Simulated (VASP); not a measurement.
SnTe (rock salt) is relaxed at rising pressure, each step from the one before. Symmetry mostly holds the structure type, and other phases were not tried. The mesh and the smearing change along the series, which can leave a small step in it.

Space group Fm-3m (No. 225); a = b = c = 6.4045 Å, α = β = γ = 90.00°

```tsv
atom	site	symmetry	x	y	z
Sn	4a	m-3m	0.0000	0.0000	0.0000
Te	4b	m-3m	0.5000	0.5000	0.5000
```
(The calculation used a cell of 2 atoms; values per cell refer to that cell.)

Calculation: PBE GGA, VASP's PBE PAW potentials (set 64) (plane waves; VASP 6.6.1). Settings: 500 eV cut-off, Γ-centred meshes as listed below, Gaussian smearing of 0.050 eV up to 10 GPa and first-order Methfessel–Paxton smearing of 0.1 eV from 20 GPa, potentials Sn_d Te.

```
P (GPa)  V (Å³/atom)  H − H(0) (eV/atom)  space group    k-mesh
-------  -----------  ------------------  -----------  --------
0              32.84               0.000        Fm-3m     7×7×7
5                ___                 ___        Fm-3m     7×7×7
10             27.80               1.875        Fm-3m     8×8×8
20               ___                 ___        Fm-3m  11×11×11
30             23.30               5.023        Fm-3m  11×11×11
45             21.39               7.107        Fm-3m  11×11×11
```

Q: Fill in the missing entries.

A: 
- 5, V (Å³/atom): 29.76
- 5, H − H(0) (eV/atom): 0.973
- 20, V (Å³/atom): 25.07
- 20, H − H(0) (eV/atom): 3.517

Pressures at which the relaxation failed are left out.

The compound is SnTe in the rock salt structure, which distorts at low temperature.
